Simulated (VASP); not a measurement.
All values below come from PBE GGA, VASP's PBE PAW potentials (set 64) (plane waves; VASP 6.6.1).

Input for VASP

INCAR:
```
SYSTEM = Zn37O36
PREC = Normal; ENCUT = 400; LREAL = Auto
LASPH = .TRUE.; ISYM = 0; NELECT = 659.0
EDIFF = 1E-5; NELM = 100; NELMIN = 4
ALGO = Fast; LMAXMIX = 4
ISMEAR = 0; SIGMA = 0.05
GGA = PE
ISPIN = 2; MAGMOM = 73*0.0137; NUPDOWN = 1
IBRION = 2; NSW = 60; ISIF = 2
EDIFFG = -0.03
LWAVE = .FALSE.; LCHARG = .FALSE.; LORBIT = 10
```

**POSCAR**
```
Zn37O36
1
    4.9323206900    -8.5430313936     0.0000000000
    4.9323206900     8.5430313936     0.0000000000
    0.0000000000     0.0000000000    10.5847753959
Zn O
37 36
Direct
  0.2222220000   0.1111110000   0.2500000000
  0.1111110000   0.2222220000   0.0000000000
  0.2251520000   0.1150880000   0.7480440000
  0.1076480000   0.2211940000   0.4992570000
  0.2222220000   0.4444440000   0.2500000000
  0.1111110000   0.5555560000   0.0000000000
  0.2260270000   0.4436010000   0.7485920000
  0.1111110000   0.5555560000   0.5000000000
  0.2222220000   0.7777780000   0.2500000000
  0.1111110000   0.8888890000   0.0000000000
  0.2222220000   0.7777780000   0.7500000000
  0.1111110000   0.8888890000   0.5000000000
  0.5555560000   0.1111110000   0.2500000000
  0.4444440000   0.2222220000   0.0000000000
  0.5555560000   0.1111110000   0.7500000000
  0.4461120000   0.2185980000   0.4976930000
  0.5555560000   0.4444440000   0.2500000000
  0.4444440000   0.5555560000   0.0000000000
  0.5499300000   0.4401110000   0.7534730000
  0.4398020000   0.5552580000   0.4992950000
  0.5555560000   0.7777780000   0.2500000000
  0.4444440000   0.8888890000   0.0000000000
  0.5555560000   0.7777780000   0.7500000000
  0.4444440000   0.8888890000   0.5000000000
  0.8888890000   0.1111110000   0.2500000000
  0.7777780000   0.2222220000   0.0000000000
  0.8888890000   0.1111110000   0.7500000000
  0.7777780000   0.2222220000   0.5000000000
  0.8888890000   0.4444440000   0.2500000000
  0.7777780000   0.5555560000   0.0000000000
  0.8888890000   0.4444440000   0.7500000000
  0.7777780000   0.5555560000   0.5000000000
  0.8888890000   0.7777780000   0.2500000000
  0.7777780000   0.8888890000   0.0000000000
  0.8888890000   0.7777780000   0.7500000000
  0.7777780000   0.8888890000   0.5000000000
  0.3350620000   0.3360030000   0.5994460000
  0.2201960000   0.1095710000   0.4385070000
  0.1111110000   0.2222220000   0.1910000000
  0.2222220000   0.1111110000   0.9410000000
  0.1104540000   0.2162290000   0.6890080000
  0.2230370000   0.4445880000   0.4365480000
  0.1111110000   0.5555560000   0.1910000000
  0.2222220000   0.4444440000   0.9410000000
  0.1111110000   0.5555560000   0.6910000000
  0.2222220000   0.7777780000   0.4410000000
  0.1111110000   0.8888890000   0.1910000000
  0.2222220000   0.7777780000   0.9410000000
  0.1111110000   0.8888890000   0.6910000000
  0.5555560000   0.1111110000   0.4410000000
  0.4444440000   0.2222220000   0.1910000000
  0.5555560000   0.1111110000   0.9410000000
  0.4437570000   0.2168020000   0.6917010000
  0.5520270000   0.4441260000   0.4382520000
  0.4444440000   0.5555560000   0.1910000000
  0.5555560000   0.4444440000   0.9410000000
  0.4470010000   0.5578400000   0.6929260000
  0.5555560000   0.7777780000   0.4410000000
  0.4444440000   0.8888890000   0.1910000000
  0.5555560000   0.7777780000   0.9410000000
  0.4444440000   0.8888890000   0.6910000000
  0.8888890000   0.1111110000   0.4410000000
  0.7777780000   0.2222220000   0.1910000000
  0.8888890000   0.1111110000   0.9410000000
  0.7777780000   0.2222220000   0.6910000000
  0.8888890000   0.4444440000   0.4410000000
  0.7777780000   0.5555560000   0.1910000000
  0.8888890000   0.4444440000   0.9410000000
  0.7777780000   0.5555560000   0.6910000000
  0.8888890000   0.7777780000   0.4410000000
  0.7777780000   0.8888890000   0.1910000000
  0.8888890000   0.7777780000   0.9410000000
  0.7777780000   0.8888890000   0.6910000000
```

File KPOINTS:
```
Automatic
0
gamma
1 1 1
```

POTCAR, in this order: Zn O (PBE.64 set). Program: vasp_gam.

The resulting files:

### OSZICAR
```
...
RMM:   4    -0.321689903410E+03    0.89319E-04   -0.25026E-03  1595   0.122E-01    0.136E-01
RMM:   5    -0.321689830567E+03    0.72843E-04   -0.63820E-04  1586   0.602E-02    0.538E-02
RMM:   6    -0.321689846051E+03   -0.15484E-04   -0.18787E-04  1564   0.255E-02    0.255E-02
RMM:   7    -0.321689840873E+03    0.51777E-05   -0.43086E-05  1092   0.136E-02
   9 F= -.32168984E+03 E0= -.32168984E+03  d E =-.483082E-01  mag=     1.0000
       N       E                     dE             d eps       ncg     rms          rms(c)
DAV:   1    -0.321688684965E+03    0.11611E-02   -0.11671E+01  1632   0.643E+00    0.509E-01
RMM:   2    -0.321704911333E+03   -0.16226E-01   -0.17336E-01  1584   0.883E-01    0.364E-01
RMM:   3    -0.321705956754E+03   -0.10454E-02   -0.21623E-02  1584   0.313E-01    0.193E-01
RMM:   4    -0.321705866216E+03    0.90538E-04   -0.23961E-03  1592   0.116E-01    0.134E-01
RMM:   5    -0.321705787856E+03    0.78359E-04   -0.66042E-04  1584   0.590E-02    0.483E-02
RMM:   6    -0.321705805949E+03   -0.18093E-04   -0.18073E-04  1568   0.259E-02    0.285E-02
RMM:   7    -0.321705799886E+03    0.60637E-05   -0.48635E-05  1125   0.140E-02
  10 F= -.32170580E+03 E0= -.32170580E+03  d E =-.159590E-01  mag=     1.0000
       N       E                     dE             d eps       ncg     rms          rms(c)
DAV:   1    -0.321705142896E+03    0.66305E-03   -0.12505E+00  1728   0.210E+00    0.163E-01
RMM:   2    -0.321706883854E+03   -0.17410E-02   -0.18563E-02  1584   0.288E-01    0.117E-01
RMM:   3    -0.321706993201E+03   -0.10935E-03   -0.23104E-03  1584   0.102E-01    0.633E-02
RMM:   4    -0.321706982361E+03    0.10840E-04   -0.25467E-04  1585   0.374E-02    0.435E-02
RMM:   5    -0.321706973580E+03    0.87809E-05   -0.73013E-05  1428   0.194E-02
  11 F= -.32170697E+03 E0= -.32170697E+03  d E =-.171327E-01  mag=     1.0000
       N       E                     dE             d eps       ncg     rms          rms(c)
DAV:   1    -0.321700902728E+03    0.60796E-02   -0.12082E+01  1632   0.657E+00    0.499E-01
RMM:   2    -0.321718327395E+03   -0.17425E-01   -0.18866E-01  1584   0.895E-01    0.317E-01
RMM:   3    -0.321719287443E+03   -0.96005E-03   -0.23224E-02  1584   0.326E-01    0.167E-01
RMM:   4    -0.321719201314E+03    0.86129E-04   -0.24604E-03  1588   0.115E-01    0.126E-01
RMM:   5    -0.321719103922E+03    0.97392E-04   -0.69863E-04  1584   0.583E-02    0.391E-02
RMM:   6    -0.321719120764E+03   -0.16842E-04   -0.18146E-04  1548   0.260E-02    0.283E-02
RMM:   7    -0.321719115253E+03    0.55110E-05   -0.46623E-05  1121   0.138E-02
  12 F= -.32171912E+03 E0= -.32171912E+03  d E =-.121417E-01  mag=     1.0000
       N       E                     dE             d eps       ncg     rms          rms(c)
DAV:   1    -0.321715528876E+03    0.35919E-02   -0.34445E+00  1648   0.351E+00    0.263E-01
RMM:   2    -0.321720534373E+03   -0.50055E-02   -0.54148E-02  1584   0.479E-01    0.170E-01
RMM:   3    -0.321720808598E+03   -0.27422E-03   -0.66899E-03  1584   0.174E-01    0.921E-02
RMM:   4    -0.321720779352E+03    0.29245E-04   -0.69995E-04  1589   0.606E-02    0.689E-02
RMM:   5    -0.321720749642E+03    0.29710E-04   -0.20634E-04  1571   0.313E-02    0.217E-02
RMM:   6    -0.321720754545E+03   -0.49036E-05   -0.52433E-05  1245   0.140E-02
  13 F= -.32172075E+03 E0= -.32172075E+03  d E =-.137810E-01  mag=     1.0000
       N       E                     dE             d eps       ncg     rms          rms(c)
DAV:   1    -0.321711062372E+03    0.96873E-02   -0.11432E+01  1640   0.638E+00    0.471E-01
RMM:   2    -0.321728954340E+03   -0.17892E-01   -0.19229E-01  1586   0.884E-01    0.263E-01
RMM:   3    -0.321729870059E+03   -0.91572E-03   -0.22954E-02  1584   0.325E-01    0.149E-01
RMM:   4    -0.321729782778E+03    0.87281E-04   -0.24878E-03  1591   0.114E-01    0.109E-01
RMM:   5    -0.321729664377E+03    0.11840E-03   -0.70936E-04  1584   0.594E-02    0.344E-02
RMM:   6    -0.321729681401E+03   -0.17024E-04   -0.20039E-04  1533   0.265E-02    0.265E-02
RMM:   7    -0.321729675851E+03    0.55498E-05   -0.49837E-05  1108   0.132E-02
  14 F= -.32172968E+03 E0= -.32172968E+03  d E =-.892131E-02  mag=     1.0000
       N       E                     dE             d eps       ncg     rms          rms(c)
DAV:   1    -0.321725318555E+03    0.43628E-02   -0.35816E+00  1648   0.357E+00    0.260E-01
RMM:   2    -0.321730955105E+03   -0.56365E-02   -0.60511E-02  1586   0.496E-01    0.147E-01
RMM:   3    -0.321731241118E+03   -0.28601E-03   -0.72507E-03  1584   0.182E-01    0.855E-02
RMM:   4    -0.321731209270E+03    0.31848E-04   -0.77696E-04  1592   0.627E-02    0.618E-02
RMM:   5    -0.321731169808E+03    0.39463E-04   -0.22833E-04  1571   0.334E-02    0.198E-02
RMM:   6    -0.321731175248E+03   -0.54399E-05   -0.61680E-05  1337   0.150E-02
  15 F= -.32173118E+03 E0= -.32173118E+03  d E =-.104207E-01  mag=     1.0000
       N       E                     dE             d eps       ncg     rms          rms(c)
DAV:   1    -0.321725691555E+03    0.54783E-02   -0.49623E+00  1632   0.421E+00    0.355E-01
RMM:   2    -0.321734188973E+03   -0.84974E-02   -0.91641E-02  1584   0.630E-01    0.240E-01
RMM:   3    -0.321734667934E+03   -0.47896E-03   -0.11191E-02  1584   0.226E-01    0.126E-01
RMM:   4    -0.321734620724E+03    0.47209E-04   -0.12409E-03  1596   0.812E-02    0.923E-02
RMM:   5    -0.321734575796E+03    0.44928E-04   -0.34693E-04  1584   0.417E-02    0.318E-02
RMM:   6    -0.321734584962E+03   -0.91661E-05   -0.96465E-05  1460   0.186E-02
  16 F= -.32173458E+03 E0= -.32173458E+03  d E =-.340971E-02  mag=     1.0000
       N       E                     dE             d eps       ncg     rms          rms(c)
DAV:   1    -0.321734570736E+03    0.50600E-05   -0.38980E-02  1784   0.372E-01    0.296E-02
RMM:   2    -0.321734628621E+03   -0.57885E-04   -0.63180E-04  1580   0.536E-02    0.187E-02
RMM:   3    -0.321734632003E+03   -0.33815E-05   -0.78467E-05  1381   0.189E-02    0.906E-03
RMM:   4    -0.321734631555E+03    0.44786E-06   -0.82638E-06   916   0.673E-03
  17 F= -.32173463E+03 E0= -.32173463E+03  d E =-.345631E-02  mag=     1.0000
       N       E                     dE             d eps       ncg     rms          rms(c)
DAV:   1    -0.321733345657E+03    0.12863E-02   -0.20379E+00  1652   0.269E+00    0.198E-01
RMM:   2    -0.321735993825E+03   -0.26482E-02   -0.29117E-02  1584   0.357E-01    0.131E-01
RMM:   3    -0.321736129142E+03   -0.13532E-03   -0.35516E-03  1584   0.128E-01    0.722E-02
RMM:   4    -0.321736104793E+03    0.24349E-04   -0.40077E-04  1595   0.456E-02    0.487E-02
RMM:   5    -0.321736088635E+03    0.16158E-04   -0.11526E-04  1519   0.237E-02    0.161E-02
RMM:   6    -0.321736091318E+03   -0.26833E-05   -0.31098E-05  1063   0.108E-02
  18 F= -.32173609E+03 E0= -.32173609E+03  d E =-.145976E-02  mag=     1.0000
       N       E                     dE             d eps       ncg     rms          rms(c)
DAV:   1    -0.321736067002E+03    0.21633E-04   -0.15159E-02  1784   0.234E-01    0.194E-02
RMM:   2    -0.321736089807E+03   -0.22805E-04   -0.24918E-04  1566   0.329E-02    0.128E-02
RMM:   3    -0.321736091128E+03   -0.13207E-05   -0.31092E-05  1016   0.119E-02    0.754E-03
RMM:   4    -0.321736090982E+03    0.14580E-06   -0.44106E-06   919   0.594E-03
  19 F= -.32173609E+03 E0= -.32173609E+03  d E =-.145943E-02  mag=     1.0000
       N       E                     dE             d eps       ncg     rms          rms(c)
DAV:   1    -0.321735516035E+03    0.57509E-03   -0.78032E-01  1664   0.167E+00    0.135E-01
RMM:   2    -0.321736734878E+03   -0.12188E-02   -0.13245E-02  1584   0.238E-01    0.909E-02
RMM:   3    -0.321736799697E+03   -0.64819E-04   -0.16120E-03  1584   0.862E-02    0.474E-02
RMM:   4    -0.321736791077E+03    0.86206E-05   -0.17136E-04  1550   0.304E-02    0.329E-02
RMM:   5    -0.321736783495E+03    0.75822E-05   -0.49318E-05  1307   0.162E-02
  20 F= -.32173678E+03 E0= -.32173678E+03  d E =-.692513E-03  mag=     1.0000
```

OUTCAR:
```
------------------------ aborting loop because EDIFF is reached ----------------------------------------
  FORCE on cell =-STRESS in cart. coord.  units (eV):
  Direction    XX          YY          ZZ          XY          YZ          ZX
  --------------------------------------------------------------------------------------
  Total      -16.1621848    -15.6012585    -20.4832008      0.0131971     -0.0727628      0.0008098
  in kB      -29.0292423    -28.0217507    -36.7903106      0.0237035     -0.1306909      0.0014545
  external PRESSURE =     -31.2804345 kB  Pullay stress =       0.0000000 kB
  volume of cell :      892.02
      direct lattice vectors                 reciprocal lattice vectors
     4.932320690 -8.543031394  0.000000000     0.101372160 -0.058527234  0.000000000
     4.932320690  8.543031394  0.000000000     0.101372160  0.058527234  0.000000000
     0.000000000  0.000000000 10.584775396     0.000000000  0.000000000  0.094475316
  FREE ENERGIE OF THE ION-ELECTRON SYSTEM (eV)
  ---------------------------------------------------
  free  energy   TOTEN  =      -321.7367834947 eV

  energy  without entropy=     -321.7367834947  energy(sigma->0) =     -321.73678349

 total charge

# of ion       s       p       d       tot
------------------------------------------
    1        0.445   0.451   9.889  10.786
    2        0.443   0.452   9.891  10.787
    3        0.461   0.449   9.882  10.792
    4        0.471   0.470   9.884  10.825
    5        0.445   0.452   9.889  10.787
    6        0.446   0.455   9.890  10.791
    7        0.461   0.449   9.883  10.793
    8        0.442   0.445   9.888  10.775
    9        0.444   0.456   9.892  10.792
   10        0.446   0.455   9.890  10.791
   11        0.446   0.458   9.892  10.796
   12        0.442   0.444   9.888  10.774
   13        0.447   0.463   9.895  10.805
   14        0.443   0.452   9.891  10.786
   15        0.440   0.434   9.885  10.758
   16        0.472   0.470   9.884  10.826
   17        0.445   0.451   9.889  10.785
   18        0.443   0.452   9.891  10.787
   19        0.461   0.449   9.882  10.792
   20        0.471   0.470   9.884  10.825
   21        0.447   0.463   9.895  10.805
   22        0.444   0.453   9.891  10.788
   23        0.440   0.434   9.885  10.758
   24        0.449   0.466   9.896  10.810
   25        0.447   0.463   9.895  10.805
   26        0.444   0.453   9.891  10.788
   27        0.440   0.434   9.885  10.758
   28        0.449   0.466   9.896  10.810
   29        0.444   0.456   9.892  10.791
   30        0.446   0.454   9.890  10.790
   31        0.446   0.458   9.892  10.796
   32        0.442   0.444   9.888  10.774
   33        0.444   0.456   9.892  10.792
   34        0.444   0.453   9.891  10.788
   35        0.446   0.458   9.892  10.796
   36        0.449   0.466   9.896  10.811
   37        0.474   0.463   9.898  10.835
   38        1.583   3.429   0.000   5.012
   39        1.575   3.457   0.000   5.032
   40        1.575   3.460   0.000   5.035
   41        1.586   3.415   0.000   5.001
   42        1.583   3.429   0.000   5.012
   43        1.574   3.461   0.000   5.035
   44        1.575   3.460   0.000   5.035
   45        1.575   3.465   0.000   5.040
   46        1.575   3.458   0.000   5.032
   47        1.574   3.461   0.000   5.035
   48        1.574   3.457   0.000   5.031
   49        1.575   3.465   0.000   5.040
   50        1.576   3.475   0.000   5.051
   51        1.575   3.457   0.000   5.032
   52        1.575   3.453   0.000   5.028
   53        1.586   3.415   0.000   5.001
   54        1.583   3.428   0.000   5.011
   55        1.575   3.457   0.000   5.032
   56        1.575   3.460   0.000   5.035
   57        1.586   3.415   0.000   5.001
   58        1.576   3.475   0.000   5.051
   59        1.574   3.464   0.000   5.038
   60        1.575   3.454   0.000   5.029
   61        1.575   3.453   0.000   5.029
   62        1.576   3.475   0.000   5.051
   63        1.574   3.464   0.000   5.038
   64        1.575   3.454   0.000   5.028
   65        1.575   3.454   0.000   5.029
   66        1.575   3.458   0.000   5.032
   67        1.574   3.461   0.000   5.035
   68        1.574   3.457   0.000   5.031
   69        1.575   3.465   0.000   5.040
   70        1.575   3.458   0.000   5.032
   71        1.574   3.464   0.000   5.037
   72        1.574   3.457   0.000   5.032
   73        1.575   3.454   0.000   5.029
--------------------------------------------------
tot         73.361 141.159 365.921 580.441

 magnetization (x)

# of ion       s       p       d       tot
------------------------------------------
    1        0.008   0.001  -0.000   0.009
    2        0.008   0.000  -0.001   0.008
    3        0.008   0.000   0.000   0.009
    4        0.008   0.000  -0.000   0.009
    5        0.008   0.000  -0.000   0.009
    6        0.008   0.000  -0.001   0.008
    7        0.008   0.000   0.000   0.009
    8        0.010   0.001  -0.000   0.010
...
```
(Selected blocks of OUTCAR.)

**CONTCAR**
```
Zn37O36
   1.00000000000000
     4.9323206900000001   -8.5430313935999997    0.0000000000000000
     4.9323206900000001    8.5430313935999997    0.0000000000000000
     0.0000000000000000    0.0000000000000000   10.5847753958999995
  Zn              O
    37    36
Direct
     0.2216809962916181    0.1101763002701709    0.2496118991928862
     0.1094463221125668    0.2212117636344964    0.0052946832645915
     0.2133147703953969    0.0927284008940034    0.7654993863393039
     0.0896121747669289    0.2117401951275823    0.4814152958270497
     0.2215764130836688    0.4448090910828262    0.2494474870664726
     0.1089599848296086    0.5574966200647511    0.0057869529496628
     0.2131290413189734    0.4533059499419961    0.7654822950104265
     0.1099995798717290    0.5561324090934036    0.4999862141923817
     0.2235816156724707    0.7784586930841951    0.2512892039458735
     0.1089725454622658    0.8845601258377888    0.0058835294379417
     0.2216894535807307    0.7772836432487188    0.7513900141271662
     0.1102362575063831    0.8876150209079121    0.5000218479687992
     0.5584709902265058    0.1080875091860304    0.2426028269282126
     0.4453052011309975    0.2210327300323379    0.0054541881224116
     0.5562116657200812    0.1102058947782751    0.7499873128362461
     0.4550488337232283    0.2106416780772855    0.4807288342429652
     0.5559750847856054    0.4446145069316664    0.2496674883577598
     0.4451908023654652    0.5571580068284658    0.0054071301913229
     0.5736238387698616    0.4531772084292579    0.7657720456526687
     0.4543828451080007    0.5770162758670659    0.4812566459884018
     0.5582878511347115    0.7832444663273820    0.2429087278253321
     0.4434761501381240    0.8881731168408873    0.9961295377244500
     0.5561184735000714    0.7784952144262542    0.7498721727451767
     0.4422975938861773    0.8876075604153087    0.5016803211982308
     0.8834336514543172    0.1083131305641976    0.2429269101823640
     0.7784292792408406    0.2230913072674260    0.9961453663370484
     0.8880878615597102    0.1103694140648113    0.7497607456385131
     0.7788430963222961    0.2240566863000237    0.5016829585298613
     0.8879486698192692    0.4429014809212972    0.2514234467686904
     0.7817519544773385    0.5574683229880957    0.0060536316606650
     0.8890225940836154    0.4446716982433109    0.7514165871299116
     0.7780033761716296    0.5556687666170588    0.5001155284496624
     0.8879713134694345    0.7784381154168695    0.2513934535918631
     0.7781779514352690    0.8884290385775973    0.9961872508220440
     0.8890559328621443    0.7772535949847730    0.7516512880422758
     0.7788039250866665    0.8876806055822257    0.5017499456857413
     0.3340589533199730    0.3328727050410052    0.6060159419658337
     0.2247368482474999    0.1162007860476407    0.4443977837400154
     0.1101794656296763    0.2216975460308866    0.1948251575549051
     0.2217541880503052    0.1099328278532220    0.9483846591754906
     0.1199547367870808    0.2265695475656892    0.6872528413559018
     0.2242027866058997    0.4420257315724706    0.4440067975267986
     0.1107555829194175    0.5556008301523601    0.1940352219752607
     0.2216630346605294    0.4447737000531080    0.9484119642147893
     0.1097077565412688    0.5565093302417493    0.6889093129198172
     0.2225653006518147    0.7780159560582509    0.4407601763233104
     0.1108309124516546    0.8886113139947028    0.1941351520400357
     0.2206592445029768    0.7768762378700741    0.9396934401935804
     0.1096766080867951    0.8861107489074959    0.6889721342519709
     0.5618656615863408    0.1045697384200150    0.4332192559684527
     0.4448170326717532    0.2215062806217017    0.1950509800043008
     0.5545990547122103    0.1119781059291097    0.9375296343483830
     0.4405096747702181    0.2258690719262310    0.6874279295020087
     0.5493330202343804    0.4411538216509905    0.4446313790005506
     0.4447214343883423    0.5564001172481563    0.1949531545008520
     0.5563145453321292    0.4446439934249374    0.9485399885132930
     0.4399062238845190    0.5466939155370221    0.6873467169424010
     0.5617494688447944    0.7898469772377059    0.4335407272558032
     0.4425357222338369    0.8877647263563446    0.1848673921971887
     0.5543993732983129    0.7753552420110420    0.9373862082619558
     0.4441580367189204    0.8883670793588188    0.6899920358448794
     0.8767303037956184    0.1047633118065843    0.4335440214712610
     0.7787990579516316    0.2239505608559361    0.1849022075628568
     0.8912225278175473    0.1121510267880701    0.9372903973681252
     0.7780764956581605    0.2222333980291722    0.6900020186044745
     0.8880741917400662    0.4437981161322188    0.4408796668828314
     0.7775520643433751    0.5554638731918384    0.1943006184176405
     0.8895603010778387    0.4459197128247533    0.9397398264371174
     0.7800935970132262    0.5565864040965308    0.6889995860448166
     0.8883451261335897    0.7775364684940191    0.4408084099836646
     0.7785519583171915    0.8880227962002992    0.1849191002645213
     0.8895137344230332    0.7768286357566302    0.9399165329020606
     0.7779148832343683    0.8884958218574657    0.6900704745085516
```

At this cut-off the stress carries a Pulay error, which pulls relaxed volumes low. The cell is charged, with a uniform compensating background. The supercell is sampled at Γ alone, which is coarse: total energies, pressure and levels can be off, energies of defects by several tenths of an eV.

The cell is a supercell with a defect, built from ZnO (wurtzite): Zn_i, charge +1. The charge is that of the whole cell: the unpaired electron spreads over all atoms, as in the conduction band, with only 0.022 μB on the interstitial Zn (atom 37). The state is thus closer to Zn_i in charge +2 with a free electron than to a localised +1 defect.
